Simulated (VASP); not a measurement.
Consider the following.

```xyz
1
Lattice="-2.0507 2.0507 2.0507 2.0507 -2.0507 2.0507 2.0507 2.0507 -2.0507" Properties=species:S:1:pos:R:3 pbc="T T T"
K      0.0000     0.0000     0.0000
```

These are PBEsol GGA, VASP's PBE PAW potentials (set 64) (plane waves; VASP) values and carry that method's errors. Numerical set-up: 500 eV cut-off, 13×13×13 Γ-centred mesh, first-order Methfessel-Paxton smearing of 0.10 eV, potentials K_sv.

Energy and stress use the plane-wave basis of the starting cell.

Task: The ions, cell shape and volume at an external pressure of 20.0 GPa are relaxed. Predict the relaxed structure.

Result: 
```xyz
1
Lattice="-1.8892 1.8892 1.8892 1.8892 -1.8892 1.8892 1.8892 1.8892 -1.8892" Properties=species:S:1:pos:R:3 pbc="T T T"
K      0.0000     0.0000     0.0000
```
Space group Im-3m (229), at a tolerance of 0.03 Å.

Task: How do energy and volume change from the first to the last step?

Result: The energy (σ→0) changes by +671.9 meV/atom and the volume by -21.8 %, in 5 ionic steps.

The compound is K in the bcc structure. This run relaxes it under an external pressure of 20 GPa. Symmetry was kept, so distortions that lower it aren't found. Bcc isn't potassium's stable phase at this pressure: the metal turns from bcc to fcc at a lower one.
